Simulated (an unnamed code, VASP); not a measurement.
# CsBe3Ge3: VASP beside the unnamed code

```xyz
7
Lattice="5.1375 0.0000 0.0000 0.0000 5.1375 0.0000 0.0000 0.0000 5.1375" Properties=species:S:1:pos:R:3 pbc="T T T"
Cs    0.0000    0.0000    0.0000
Be    0.0000    2.5688    2.5688
Be    2.5688    0.0000    2.5688
Be    2.5688    2.5688    0.0000
Ge    2.5688    0.0000    0.0000
Ge    0.0000    2.5688    0.0000
Ge    0.0000    0.0000    2.5688
```

Change from the starting cell: species swapped into the Ca3PCl3 type (Pm-3m, No. 221).

Alike in both runs: task relaxation of cell and atoms; functional PBE; k mesh 4 × 4 × 4; occupations gaussian, width 0.1 eV; no spin polarisation.

|  | VASP | unnamed code |
| --- | --- | --- |
| version | VASP 6.6.1 | unnamed code |
| potentials or method | VASP PAW PBE potentials, release 64 (Cs_sv, Be, Ge_d) | scalar-relativistic, plane waves, PAW |
| plane-wave cutoff (eV) | 600 | 420 |
| valence electrons in the cell | 57 | 57 |

|  | VASP | unnamed code | unnamed code less VASP |
| --- | --- | --- | --- |
| gap on the k mesh at the Fermi level, each at its own relaxed structure (eV) | none | none | - |
| relaxed volume (Å³/atom) | 22.79 | 22.34 | -0.443 |
| relaxed cell length with the largest relative difference (Å) | 5.423 | 5.388 | -0.0354 |
| energy change over the relaxation (meV/atom) | -85 | -74 | +11.8 |

A gap of «none» marks a metal or a gap that the smearing closes.

Caveats: the volume moved by over 15 %. The runs have no spin-orbit coupling, so splittings on Cs are missing.

How long it took:

|  | VASP | unnamed code |
| --- | --- | --- |
| wall time | not given | 19 s |
| run on | 1 core | 1 thread |
| processor | Intel Xeon Platinum 8488C (Sapphire Rapids) | Intel Xeon Platinum 8488C (Sapphire Rapids) |
| launch command | `mpirun -np 1 vasp_std > vasp.out` | `dft run input.yaml --threads 1 --pin off --max-ram 2048MiB --backend cpu --events-out ev --progress --plain --runs-dir out` |

Each time is that of a single run on a shared host, so it is rough. The unnamed code's time covers its whole relaxation, of 3 steps. The unnamed code was a development build. These times show the scale of the cost.
